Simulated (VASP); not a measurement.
A convergence study with VASP on CsI (CsCl type): one setting is varied, all else stays as given below, so the limit is that of these other settings. The cell's lengths are 1 % over those of the tabulated start and one atom is moved, so it is off equilibrium.

```yaml
crystal:
  lattice:
    - [4.61570, 0.00000, 0.00000]
    - [0.00000, 4.61570, 0.00000]
    - [0.00000, 0.00000, 4.61570]
  atoms:
    - { symbol: Cs, position: [0.00000, 0.00000, 0.00000] }
    - { symbol: I, position: [0.51313, 0.50000, 0.50000] }
```

The numbers are results of PBE GGA, VASP's PBE PAW potentials (set 64) (plane waves; VASP 6.6.1), not measurements. The tightest run used: 1000 eV cut-off, 7×7×7 Γ-centred mesh, Gaussian smearing of 0.050 eV, potentials Cs_sv I.

Gaps are read on the run's mesh, which can miss a band edge.

| setting | E (eV/atom) | pressure (GPa) | largest force (eV/Å) | gap on the mesh (eV) | plane waves |
|---|---|---|---|---|---|
| ENCUT = 150 | -2.7134 | -2.03 | 0.036 | 3.788 | 437 |
| ENCUT = 200 | -2.7176 | 0.11 | 0.040 | 3.795 | 642 |
| ENCUT = 250 | -2.7193 | 0.36 | 0.040 | 3.798 | 896 |

Question: These are the cheaper rows. Estimate the results at ENCUT = 1000, and how far the last row shown lies from them.

Answer: 
```json
[
 {"quantity": "E (eV/atom)", "tightest run": "-2.7187", "last row shown is off by": "-0.0006"},
 {"quantity": "pressure (GPa)", "tightest run": "0.40", "last row shown is off by": "-0.03"},
 {"quantity": "largest force (eV/Å)", "tightest run": "0.040", "last row shown is off by": "0.000"},
 {"quantity": "gap on the mesh (eV)", "tightest run": "3.798", "last row shown is off by": "0.001"}
]
```

Left out are rungs that failed or repeat a setting and relaxations that didn't move; long series are thinned to 24 rows.

The compound is CsI in the CsCl type structure. The cell was not relaxed at this level, it is distorted from the ideal structure.
